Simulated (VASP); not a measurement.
AlCl, 4 atoms in the cell. Symmetry: P6_3mc, No. 186, hexagonal system. Conventional cell: a = 3.980 Å, b = 3.980 Å, c = 6.529 Å, α = 90.00°, β = 90.00°, γ = 120.00°. Around Al (site symmetry 3m) lie 4 Cl at 2.42 to 2.51 Å. Cl (site symmetry 3m) is surrounded by 4 Al at 2.42 to 2.51 Å. The cell was built by a generator and needn't be a form met in nature.

* Program: VASP 6.6.1
* Task: band structure
* Functional: RPBE
* Potentials or basis: VASP PAW PBE potentials, release 64 (Al, Cl)
* Cutoff: 520 eV
* k mesh: 8 × 8 × 4
* Occupations: gaussian, width 0.05 eV
* Spin: no spin polarisation
* Further INCAR settings: ALGO = Normal; EDIFF = 1.00e-07; ISYM = 0

Potentials or basis: VASP PAW PBE potentials, release 64 (Al, Cl).

Launch:

```console
$ python run.py
```

Hardware: 1 thread of Intel(R) Xeon(R) Platinum 8488C (Sapphire Rapids), with other jobs on the host.

How long does it take, and how much memory?

It took 68 s on 1 thread of Intel(R) Xeon(R) Platinum 8488C (Sapphire Rapids), with other jobs on the host, peak memory 0.22 GiB. Counts: scf iterations 9, k points 60.
